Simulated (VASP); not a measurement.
A convergence study with VASP on Gd (space group no. 194 when undisturbed): only the number of bands (NBANDS) is varied, all else stays as given below, so the limit is that of these other settings. One atom is moved off its site, so that forces are finite.

```
Gd
1.0
    1.82045    -3.15310     0.00000
    1.82045     3.15310     0.00000
    0.00000     0.00000     5.79734
Gd
2
Direct
  0.33333   0.66667   0.25862
  0.66667   0.33333   0.75000
```
Starting moments (μB, in the order of the record's atoms Gd Gd): 7.0 7.0.

The numbers are results of PBE GGA, VASP's PBE PAW potentials (set 64) (plane waves; VASP), not measurements. The last row used: 300 eV cut-off, 10×10×6 Γ-centred mesh, Fermi-Dirac smearing of 0.10 eV, potentials Gd.

```tsv
setting	E (eV/atom)	pressure (GPa)	largest force (eV/Å)	moment (μB per cell of two atoms)	irreducible k-points
NBANDS = 22	-9.4830	5.05	0.236	8.000	72
NBANDS = 24	-11.3359	1.28	0.116	12.000	72
NBANDS = 28	-11.6196	0.61	0.119	15.143	72
NBANDS = 34	-11.6196	0.55	0.119	15.142	72
NBANDS = 50	-11.6197	0.38	0.119	15.141	72
```

VASP warned of too few bands at NBANDS = 22; NBANDS = 24; NBANDS = 28.

Left out are rungs that failed or repeat a setting and relaxations that didn't move; long series are thinned to 24 rows.

The structure is a typed Gd crystal (space group no. 194). The cell was not relaxed at this level, it is distorted from the ideal structure. The spin order is the one that the start imposed; others were not tried in this run. The warnings at 22, 24 and 28 bands mean that the highest band was occupied. From 34 to 50 bands the energy holds but the pressure still falls from 0.55 to 0.38 GPa, so the pressure is not shown to be converged. Empty bands add nothing to the density, so this fall most likely comes from self-consistency that stopped early (at an energy change of 1e-6 eV), not from a need for more bands.
